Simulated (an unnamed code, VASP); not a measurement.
**Cross-check of PtSe2 between VASP and the unnamed code**

Aim: how closely do two programs agree when they are given the same cell, functional and k mesh? The cell is generated by rule, not measured, and may not be a known phase. The cell is taken from a series of runs on this material, whose earlier steps may have relaxed, scaled, displaced or heated it; both programs get it as it stands.

Method: plane waves, with VASP 6.6.1 beside it; LDA, in the unnamed code.

The structure was built from a prototype and need not be the compound's stable phase.

## (1) The structure

It takes space group Pmn2_1 (No. 31, orthorhombic). The conventional cell has a = 3.963 Å, b = 11.268 Å, c = 5.634 Å, α = 90.00°, β = 90.00°, γ = 90.00°. Pt has 6 Se at 2.44 to 2.50 Å nearest. Se has 3 Pt at 2.50 Å nearest. Nearest to Se lie 3 Pt at 2.44 to 2.50 Å. Nearest to Se lie 3 Pt at 2.50 Å. Nearest to Se lie 3 Pt at 2.44 to 2.49 Å. Farther neighbours and most contacts between anions are not listed.

As a file:

```cif
data_structure
_symmetry_space_group_name_H-M 'P 1'
_symmetry_Int_Tables_number 1
_cell_length_a 3.9630
_cell_length_b 5.6340
_cell_length_c 11.2681
_cell_angle_alpha 90.000
_cell_angle_beta 90.000
_cell_angle_gamma 90.000
_cell_volume 251.59
loop_
_atom_site_label
_atom_site_type_symbol
_atom_site_fract_x
_atom_site_fract_y
_atom_site_fract_z
_atom_site_occupancy
Pt1 Pt 0.00000 0.99603 0.99822 1
Pt2 Pt 0.00000 0.00397 0.50178 1
Pt3 Pt 0.50000 0.49603 0.25178 1
Pt4 Pt 0.50000 0.50397 0.74822 1
Se5 Se 0.00000 0.31946 0.14970 1
Se6 Se 0.00000 0.30028 0.66017 1
Se7 Se 0.00000 0.69810 0.34128 1
Se8 Se 0.00000 0.68215 0.84885 1
Se9 Se 0.50000 0.81946 0.10030 1
Se10 Se 0.50000 0.80028 0.58983 1
Se11 Se 0.50000 0.18215 0.40115 1
Se12 Se 0.50000 0.19810 0.90872 1
```

## (2) VASP: single point, LDA, pair 1

With cell and atoms fixed, the geometry can't cause a difference; cores, projectors, grids and the points listed under the comparison can.

Lines of VASP's logs that name or quote its potential files are left out.

File INCAR:

```
SYSTEM = PtSe2
PREC = Accurate
ENCUT = 500
EDIFF = 1E-06
NELM = 120
ISMEAR = 1
SIGMA = 0.2
LREAL = .FALSE.
ALGO = Normal
GGA = PW92
NBANDS = 56
LASPH = .TRUE.
LORBIT = 11
LWAVE = .FALSE.
LCHARG = .FALSE.
ISIF = 2
GGA_COMPAT = .FALSE.
KPAR = 2
```

File POSCAR:

```
PtSe2
1.0
    0.0000000000      0.0000000000      3.9630057640
    5.6340289577      0.0000000000      0.0000000000
    0.0000000000     11.2680579154      0.0000000000
Pt Se
4 8
Direct
    1.0000000000      0.9960253378      0.9982182991
    1.0000000000      0.0039746622      0.5017817009
    0.5000000000      0.4960253378      0.2517817009
    0.5000000000      0.5039746622      0.7482182991
    1.0000000000      0.3194609062      0.1496996437
    1.0000000000      0.3002819417      0.6601717802
    1.0000000000      0.6981028942      0.3412790297
    1.0000000000      0.6821542579      0.8488495464
    0.5000000000      0.8194609062      0.1003003563
    0.5000000000      0.8002819417      0.5898282198
    0.5000000000      0.1821542579      0.4011504536
    0.5000000000      0.1981028942      0.9087209703
```

File KPOINTS:

```
Automatic mesh
0
Gamma
10 6 4
0 0 0
```

The projector-augmented-wave data sets are Pt and Se (LDA family, release 64).

On the command line:

```bash
$ mpirun -np 2 vasp_std
```

Numbers of over 12 decimals in the logs are rounded to 6 here.

Log:

```text
[banner, memory and clock lines left out]
running    2 mpi-ranks, on    1 nodes
 distrk:  each k-point on    1 cores,    2 groups
 distr:  one band on    1 cores,    1 groups

 POSCAR found type information on POSCAR PtSe
 POSCAR found :  2 types and      12 ions
|                                                                             |
|               ----> ADVICE to this user running VASP <----                  |
|                                                                             |
|     You enforced a specific xc type in the INCAR file but a different       |
|     [... a line on the potential file left out ...]
|     I HOPE YOU KNOW WHAT YOU ARE DOING!                                     |
|                                                                             |

 LDA part: xc-table for (Slater(with rela. corr.)+PW92), standard interpolation
 POSCAR, INCAR and KPOINTS ok, starting setup
 FFT: planning ... GRIDC
 FFT: planning ... GRID_SOFT
 FFT: planning ... GRID
 WAVECAR not read
 entering main loop
       N       E                     dE             d eps       ncg     rms          rms(c)
DAV:   1     0.504715241123E+03    0.50472E+03   -0.38937E+04  8064   0.136E+03
DAV:   2    -0.302142307922E+02   -0.53493E+03   -0.51642E+03  9456   0.261E+02
DAV:   3    -0.674483130631E+02   -0.37234E+02   -0.35951E+02  9616   0.660E+01
DAV:   4    -0.682189569295E+02   -0.77064E+00   -0.76680E+00  9320   0.101E+01
DAV:   5    -0.682349762506E+02   -0.16019E-01   -0.16011E-01  9544   0.136E+00    0.278E+01
DAV:   6    -0.657815007460E+02    0.24535E+01   -0.26773E+01  9032   0.281E+01    0.207E+01
DAV:   7    -0.645130826656E+02    0.12684E+01   -0.78760E+00  8752   0.158E+01    0.900E+00
DAV:   8    -0.649300610532E+02   -0.41698E+00   -0.65830E+00  9472   0.981E+00    0.634E+00
DAV:   9    -0.643081829875E+02    0.62188E+00   -0.24016E+00  9344   0.742E+00    0.136E+00
DAV:  10    -0.642876170860E+02    0.20566E-01   -0.14946E-01  9152   0.172E+00    0.535E-01
DAV:  11    -0.642872125194E+02    0.40457E-03   -0.15269E-02  9064   0.466E-01    0.247E-01
DAV:  12    -0.642870604443E+02    0.15208E-03   -0.74628E-04  9320   0.946E-02    0.155E-01
DAV:  13    -0.642869612138E+02    0.99230E-04   -0.45188E-04  9280   0.822E-02    0.279E-02
DAV:  14    -0.642869618955E+02   -0.68172E-06   -0.55606E-05  9072   0.335E-02    0.123E-02
DAV:  15    -0.642869614870E+02    0.40858E-06   -0.62262E-06  7232   0.958E-03
   1 F= -.64286961E+02 E0= -.64282878E+02  d E =-.122511E-01
```

Hardware: 2 MPI ranks of Intel Xeon Platinum 8375C at 2.90GHz (Ice Lake), shared host.

From OUTCAR (step 2):

```text
ion  position               nearest neighbor table
   1  0.000  0.996  0.998-   8 2.44   5 2.50   9 2.50   9 2.50  12 2.50  12 2.50
   2  0.000  0.004  0.502-   6 2.44  11 2.49  11 2.49  10 2.50  10 2.50   7 2.50
   3  0.500  0.496  0.252-  11 2.44   9 2.50   5 2.50   5 2.50   7 2.50   7 2.50
   4  0.500  0.504  0.748-  10 2.44   8 2.49   8 2.49   6 2.50   6 2.50  12 2.50
   5  0.000  0.319  0.150-   1 2.50   3 2.50   3 2.50
   6  0.000  0.300  0.660-   2 2.44   4 2.50   4 2.50
   7  0.000  0.698  0.341-   3 2.50   3 2.50   2 2.50
   8  0.000  0.682  0.849-   1 2.44   4 2.49   4 2.49
   9  0.500  0.819  0.100-   3 2.50   1 2.50   1 2.50
  10  0.500  0.800  0.590-   4 2.44   2 2.50   2 2.50
  11  0.500  0.182  0.401-   3 2.44   2 2.49   2 2.49
  12  0.500  0.198  0.909-   1 2.50   1 2.50   4 2.50

  LATTYP: Found a simple orthorhombic cell.
 ALAT       =     3.9630057640
 B/A-ratio  =     1.4216555042
 C/A-ratio  =     2.8433110085

 Subroutine GETGRP returns: Found  4 space group operations
 (whereof  2 operations were pure point group operations)

The static configuration has the point symmetry C_1h.
 The point group associated with its full space group is C_2v.

 Found     72 irreducible k-points:

   k-points           NKPTS =     72   k-points in BZ     NKDIM =     72   number of bands    NBANDS=     56

   dimension x,y,z NGX =    30 NGY =   42 NGZ =   84
   dimension x,y,z NGXF=    60 NGYF=   84 NGZF=  168

   ENCUT  =  500.0 eV  36.75 Ry    6.06 a.u.   7.23 10.27 20.54*2*pi/ulx,y,z

   NELECT =      88.0000    total number of electrons

 k-points in reciprocal lattice and weights: Automatic mesh
   0.00000000  0.00000000  0.00000000       0.004
   0.10000000  0.00000000  0.00000000       0.008
   0.20000000  0.00000000  0.00000000       0.008
   0.30000000  0.00000000  0.00000000       0.008
   0.40000000  0.00000000  0.00000000       0.008
   0.50000000  0.00000000  0.00000000       0.004
   0.00000000  0.16666667  0.00000000       0.008
   0.10000000  0.16666667  0.00000000       0.017
   0.20000000  0.16666667  0.00000000       0.017
[...]
0.40000000  0.50000000  0.50000000       0.008
   0.50000000  0.50000000  0.50000000       0.004

 average (electrostatic) potential at core
       1 -69.2586       2 -69.2608       3 -69.2586       4 -69.2608       5 -59.3199
       6 -59.3501       7 -59.2997       8 -59.3734       9 -59.3199      10 -59.3501
      11 -59.3734      12 -59.2997

 E-fermi :   5.5064

 k-point     1 :       0.0000    0.0000    0.0000
  band No.  band energies     occupation
    ...
     38       4.2933      2.00000
     39       4.5535      2.00000
     40       4.7789      2.00000
     41       4.8576      2.00004
     42       4.9242      2.00030
     43       5.7597     -0.07040
     44       5.7829     -0.06478
     45       6.0265     -0.00146
     46       7.6124     -0.00000
     47       7.6547     -0.00000
    ...

 k-point     2 :       0.1000    0.0000    0.0000
  band No.  band energies     occupation
    ...
     38       4.4394      2.00000
     39       4.5444      2.00000
     40       4.7797      2.00000
     41       4.8576      2.00004
     42       4.9165      2.00025
     43       5.6923     -0.03231
     44       5.7183     -0.06049
     45       5.8300     -0.04449
     46       7.1386     -0.00000
     47       7.1483     -0.00000
    ...

 k-point     3 :       0.2000    0.0000    0.0000
  band No.  band energies     occupation
    ...
     41       5.0272      2.00364
     42       5.1282      2.02237
     43       5.3648      1.92539
     44       5.4469      1.47964
     45       5.4944      1.10100
     46       6.3463     -0.00000
     47       6.3638     -0.00000
     48       7.0281     -0.00000
     49       7.0322     -0.00000
     50       7.1562     -0.00000
    ...

  Total        0.3126764      0.3538456     -0.1306946      0.0000000      0.0000000      0.0000000
  in kB        1.9911907      2.2533649     -0.8322916      0.0000000      0.0000000      0.0000000
  external PRESSURE =       1.1374213 kB  Pullay stress =       0.0000000 kB

  energy-cutoff  :      500.00
  volume of cell :      251.59
      direct lattice vectors                 reciprocal lattice vectors
     0.000000000  0.000000000  3.963005764     0.000000000  0.000000000  0.252333723
     5.634028958  0.000000000  0.000000000     0.177492875  0.000000000  0.000000000
     0.000000000 11.268057915  0.000000000     0.000000000  0.088746438  0.000000000

 POSITION                                       TOTAL-FORCE (eV/Angst)
 -----------------------------------------------------------------------------------
      5.61164     11.24798      0.00000        -0.172484     -0.125491      0.000000
      0.02239      5.65411      0.00000         0.220340      0.179583      0.000000
      2.79462      2.83709      1.98150        -0.172484      0.125491      0.000000
      2.83941      8.43097      1.98150         0.220340     -0.179583      0.000000
      1.79985      1.68682      0.00000         0.185130     -0.199115      0.000000
      1.69180      7.43885      0.00000        -0.193581      0.223594      0.000000
      3.93313      3.84555      0.00000         0.146089     -0.124433      0.000000
      3.84328      9.56489      0.00000        -0.185493      0.148003      0.000000
      4.61687      1.13019      1.98150         0.185130      0.199115      0.000000
      4.50881      6.64622      1.98150        -0.193581     -0.223594      0.000000
      1.02626      4.52019      1.98150        -0.185493     -0.148003      0.000000
      1.11612     10.23952      1.98150         0.146089      0.124433      0.000000
 -----------------------------------------------------------------------------------
    total drift:                                0.000149      0.000000      0.000000

  FREE ENERGIE OF THE ION-ELECTRON SYSTEM (eV)
  ---------------------------------------------------
  free  energy   TOTEN  =       -64.2869614870 eV

  energy  without entropy=      -64.2747103644  energy(sigma->0) =      -64.28287778

 total charge
# of ion       s       p       d       tot
------------------------------------------
    1        0.667   0.664   8.100   9.430
    2        0.666   0.663   8.107   9.437
    3        0.667   0.664   8.100   9.430
    4        0.666   0.663   8.107   9.437
    5        1.491   2.218   0.069   3.779
    6        1.486   2.232   0.073   3.792
    7        1.491   2.222   0.069   3.782
    8        1.486   2.231   0.074   3.791
    9        1.491   2.218   0.069   3.779
   10        1.486   2.232   0.073   3.792
   11        1.486   2.231   0.074   3.791
   12        1.491   2.222   0.069   3.782
--------------------------------------------------
tot         14.575  20.462  32.983  68.020

[... 3 further parts left out ...]
```

The run ends at a pressure of 0.11 GPa, with forces up to 0.30 eV/Å.

## (3) the unnamed code: single point, LDA, pair 1

The unnamed code runs on its default PAW (the set named soft_2) files.

The same cell, functional (in two slightly different forms), mesh and smearing now go to the unnamed code, which takes its cutoff from its data sets.

File input.yaml:

```yaml
crystal:
  lattice:
    - [0.0, 0.0, 3.963005764]
    - [5.6340289577, 0.0, 0.0]
    - [0.0, 11.2680579154, 0.0]
  atoms:
    - { symbol: Pt, position: [0.0, -0.0039746622, -0.0017817009] }
    - { symbol: Pt, position: [0.0, 0.0039746622, 0.5017817009] }
    - { symbol: Pt, position: [0.5, 0.4960253378, 0.2517817009] }
    - { symbol: Pt, position: [0.5, 0.5039746622, 0.7482182991] }
    - { symbol: Se, position: [0.0, 0.3194609062, 0.1496996437] }
    - { symbol: Se, position: [0.0, 0.3002819417, 0.6601717802] }
    - { symbol: Se, position: [0.0, 0.6981028942, 0.3412790297] }
    - { symbol: Se, position: [0.0, 0.6821542579, 0.8488495464] }
    - { symbol: Se, position: [0.5, 0.8194609062, 0.1003003563] }
    - { symbol: Se, position: [0.5, 0.8002819417, 0.5898282198] }
    - { symbol: Se, position: [0.5, 0.1821542579, 0.4011504536] }
    - { symbol: Se, position: [0.5, 0.1981028942, 0.9087209703] }
kpoints:
  mp_grid: { grid: [10, 6, 4] }
hamiltonian:
  xc: lda
scf:
  occupations: { method: methfessel_paxton, width: 0.2 }
output:
  forces: true
  stress: true
  eigenvalues: true
```

On the command line:

```bash
$ dft run input.yaml --threads 8 --pin off --max-ram 14336MiB --backend cpu --events-out ev --progress --plain --runs-dir out
```

Log:

```text
Engine: dft, aarch64-unknown-linux-gnu
Pseudopotentials: kind: paw
Pseudopotential: Pt, paw, valence charge 18, recommended cutoff 420 eV (normal), Pt.paw
Pseudopotential: Se, paw, valence charge 16, recommended cutoff 420 eV (normal), Se.paw
Functional definition: SPW92
  exchange = slater_x
  correlation = pw_c
Crystal: 12 atoms, lattice volume = 251.590 Å³
Basis set: ecut = 420 eV, 4919 PW (Γ)
Bands: 120, of which v1, the nominal top of the filled ones, is band 100 counted from 1 (99 counted from 0)
Symmetry: 4 space group operations
Space group: Pmn21 (ITA 31), of the structure as read, at distance tolerance 6.3e-5 Å
k-points: 72 of 240 (time reversal used)
Non-local potential: Pt, projectors of the file, l = 0: 3, l = 1: 2, l = 2: 2, l = 3: 1
Non-local potential: Se, projectors of the file, l = 0: 2, l = 1: 2, l = 2: 3, l = 3: 1
PAW form: soft (Blöchl's): semilocal exchange-correlation on the pseudo side does not see the compensation charge
PAW frozen core: Pt, regenerated for the run's functional, and the local potential with it (the file was generated under x = pbe(κ = 0.804, μ = 0.219515), c = pbe(β = 0.066725))
PAW frozen core: Se, regenerated for the run's functional, and the local potential with it (the file was generated under x = pbe(κ = 0.804, μ = 0.219515), c = pbe(β = 0.066725))
PAW one-centre angular grid: Pt, 590 points (default); XC on 64 Gauss nodes
PAW one-centre angular grid: Se, 590 points (default); XC on 64 Gauss nodes
Initial density: superposition of atomic densities (neutral atoms: chi_scale 0, normalization atom), corrected by the library's trained network
Initial wavefunctions: pseudopotential atomic-orbital guess
Functional: x = slater, c = lda
SCF iter   1: F=—  HF=-92047.049441 eV  |F-HF|=—  |Δ(HF+E_count)|=         —  Δρ=7.36e-3  dr2=9.53e-2  ethr=1.77e-3  ⟨swp⟩=5.2  Hψ=29142  notcnv=0  defer=26
preconditioner: auto → LDOS  [metal: Δε(μ)=0.007 eV  Ē_g=10.033 eV  σ=0.200 eV  W_gap=0.03  n_scr=78 (ndim 8)  ℏωp=22.0 eV  f_vac=0.047  D(μ)=13.20/eV (n_scr^D=120)  β→1.0]
SCF iter   2: F=—  HF=-92047.035477 eV  |F-HF|=—  |Δ(HF+E_count)|=   1.40e-2  S|Δr|=    0.00e0  Δρ=2.96e-3  dr2=2.74e-2  ethr=4.77e-5  ⟨swp⟩=2.0  Hψ=16020  notcnv=0  defer=27
SCF iter   3: F=—  HF=-92047.028899 eV  |F-HF|=—  |Δ(HF+E_count)|=   6.58e-3  S|Δr|=    0.00e0  Δρ=1.22e-3  dr2=6.44e-3  ethr=1.37e-5  ⟨swp⟩=2.0  Hψ=13886  notcnv=0  defer=27
SCF iter   4: F=—  HF=-92047.027451 eV  |F-HF|=—  |Δ(HF+E_count)|=   1.45e-3  S|Δr|=    0.00e0  Δρ=5.29e-4  dr2=1.01e-3  ethr=3.22e-6  ⟨swp⟩=2.0  Hψ=10954  notcnv=0  defer=27
SCF iter   5: F=—  HF=-92047.027244 eV  |F-HF|=—  |Δ(HF+E_count)|=   2.08e-4  S|Δr|=    0.00e0  Δρ=1.67e-4  dr2=1.24e-4  ethr=5.04e-7  ⟨swp⟩=2.0  Hψ=10963  notcnv=0  defer=27
SCF iter   6: F=—  HF=-92047.027222 eV  |F-HF|=—  |Δ(HF+E_count)|=   2.14e-5  S|Δr|=    0.00e0  Δρ=3.81e-5  dr2=7.62e-6  ethr=6.19e-8  ⟨swp⟩=2.0  Hψ=10427  notcnv=0  defer=27
SCF iter   7: F=—  HF=-92047.027106 eV  |F-HF|=—  |Δ(HF+E_count)|=   1.17e-4  S|Δr|=    0.00e0  Δρ=1.36e-5  dr2=1.18e-6  ethr=3.81e-9  ⟨swp⟩=2.0  Hψ=13738  notcnv=0  defer=27
SCF iter   8: F=—  HF=-92047.027105 eV  |F-HF|=—  |Δ(HF+E_count)|=   1.57e-7  S|Δr|=    0.00e0  Δρ=4.65e-6  dr2=1.01e-7  ethr=5.92e-10  ⟨swp⟩=2.0  Hψ=10397  notcnv=0  defer=27
SCF iter   9: F=-92047.027105 eV  HF=-92047.027105 eV  |F-HF|=6.30e-9  |Δ(HF+E_count)|=   1.16e-8  S|Δr|=    0.00e0  Δρ=1.33e-6  dr2=8.49e-9  ethr=5.00e-11  ⟨swp⟩=7.9  Hψ=32953  notcnv=0
SCF 1 converged in 9 iterations: F = -92047.027105 eV  dr2 = 8.49e-9
  greatest PAW one-centre occupation: 1.000 electrons in one spin orbital (limit 2), on the Se atom at site 10 (counted from 0), in its partial waves of l = 2
SCF converged after 9 iterations
Stability not checked: this state was not tested for a lower state beside it, because cold or Methfessel-Paxton smearing, or corrected tetrahedra, fill the levels in a way that the test cannot read (fill_not_monotonic; see scf.lower_state_search)
Free energy (F): -92047.027105 eV
Harris-Foulkes:  -92047.027105 eV  (|F-HF|=6.30e-9)
Internal energy: -92047.014393 eV  (E = F + TS)
E sigma→0 (E₀):  -92047.023927 eV
Entropy (-TS):   -0.012712 eV (-1.059 meV/atom)
Fermi energy:    11.764132 eV
--- Per-component energies (eV) ---
  E_band       = -4053.871293
  E_kinetic    = 3508.107733
  E_local      = -27622.060327  (includes V_loc(G=0)·N_el)
  E_nonlocal   = -3875.731778
  E_hartree    = 12710.905792
  E_xc         = -1870.677463
  E_vxc        = -1999.443692  (∫ρ·V_xc dr)
  E_paw        = -51334.197541  (= ΣΔE_a)
  E_vpaw       = 513.451284  (= ΣTr[D̂ρ^β])
  E_aug_tail   = -0.004234  (compensation charges beyond the density's cutoff)
  E_ewald      = -23582.950951
  E_core_change = 19.594376  (= ΣΔE_core)
  E_smearing   = -0.012712  (= −TS)
  E_closure    = -0.000000  (closes the sum)
  Σ components = -92047.027105   (vs F -92047.027105, Δ=0.00e0)
--- Forces (eV/Å), atoms counted from 1 ---
  atom   1  Pt    -0.17631114    -0.12905529     0.00000000
  atom   2  Pt     0.22504849     0.18427994     0.00000000
  atom   3  Pt    -0.17631114     0.12905529     0.00000000
  atom   4  Pt     0.22504849    -0.18427994     0.00000000
  atom   5  Se     0.19169812    -0.19507998     0.00000000
  atom   6  Se    -0.19214128     0.22820524    -0.00000000
  atom   7  Se     0.14201736    -0.13084211     0.00000000
  atom   8  Se    -0.19031466     0.14672339     0.00000000
  atom   9  Se     0.19169812     0.19507998     0.00000000
  atom  10  Se    -0.19214128    -0.22820524    -0.00000000
  atom  11  Se    -0.19031466    -0.14672339    -0.00000000
  atom  12  Se     0.14201736     0.13084211     0.00000000
  max |Σ_I F_I| component: 6.24e-6 eV/Å
--- Stress (GPa, compression-positive) ---
       -0.033592       0.000000       0.000000
        0.000000      -0.008984       0.000000
        0.000000       0.000000      -0.403552
  P = ⅓ Tr σ = -0.1487 GPa (-1.487 kbar)
--- Band table (eV; the first three rows and the last of 72) ---
  k-point 0: bands = [... 96 lower, 11.1136, 11.1810, 12.0157, 12.0390, 12.2782, 13.8750, 13.9174, 13.9269, ... 16 higher]
  k-point 1: bands = [... 96 lower, 11.0796, 11.4369, 11.6493, 12.1508, 12.2538, 13.3938, 13.8546, 14.0213, ... 16 higher]
  k-point 2: bands = [... 96 lower, 11.0468, 11.0786, 11.7684, 11.8812, 12.6765, 12.8749, 13.9336, 14.0024, ... 16 higher]
  k-point 71: bands = [... 96 lower, 11.0668, 11.0668, 11.2748, 11.2748, 11.7460, 11.7460, 11.7891, 11.7891, ... 16 higher]
```

It took 52 s on 8 threads of Arm Neoverse N1, shared host; peak memory 2.2 GiB.

In the SCF lines HF is the Harris–Foulkes energy and dr2 the Hartree energy of the density residual, in eV; the loop may stop once dr2 is under the threshold and the program's other checks hold. Hψ counts applications of the Hamiltonian.

The run ends at a pressure of -0.15 GPa, with forces up to 0.30 eV/Å.

## (4) Comparison

Known differences besides the potentials themselves: the data sets hold 200 valence electrons in the unnamed code (on its default PAW (the set named soft_2) files) and 88 in VASP; the cutoff is 420 eV in the unnamed code and 500 eV in VASP; VASP's log shows a relativistic correction to its local exchange, the unnamed code's none. Total energies have different zeros and are not compared.

Both answers:

| quantity | unnamed code | VASP | difference |
| --- | --- | --- | --- |
| pressure (GPa) | -0.15 | 0.11 | -0.26 |

Forces on 8 of the 12 atoms, those with the largest forces and the largest differences (eV/Å; atoms numbered as in POSCAR):

| atom | unnamed code x, y, z | VASP x, y, z |
| --- | --- | --- |
| Pt2 | 0.225, 0.184, 0.000 | 0.220, 0.180, 0.000 |
| Pt4 | 0.225, -0.184, 0.000 | 0.220, -0.180, 0.000 |
| Se5 | 0.192, -0.195, 0.000 | 0.185, -0.199, 0.000 |
| Se6 | -0.192, 0.228, 0.000 | -0.194, 0.224, 0.000 |
| Se8 | -0.190, 0.147, 0.000 | -0.185, 0.148, 0.000 |
| Se9 | 0.192, 0.195, 0.000 | 0.185, 0.199, 0.000 |
| Se10 | -0.192, -0.228, 0.000 | -0.194, -0.224, 0.000 |
| Se12 | 0.142, 0.131, 0.000 | 0.146, 0.124, 0.000 |

The forces differ by 3.6 meV/Å r.m.s., which is 2.5 % of the r.m.s. force of 0.145 eV/Å (both taken over all components).

(Part 1 of 2 ends here.)

[Lines on the potential files, build, host, timing and source positions are cut from VASP's logs without a mark.]

[Logs are printed without paths, hosts, clocks, repeated set-up lines and the standing remarks that a program may print on its own settings, such as how far it seeks lower states.]

[Hosts, paths, dates, database ids (printed as entryN), source tags and the programs' standing remarks are cut or masked in the printed files.]

[VASP runs that did not converge can be left out without a line of their own.]
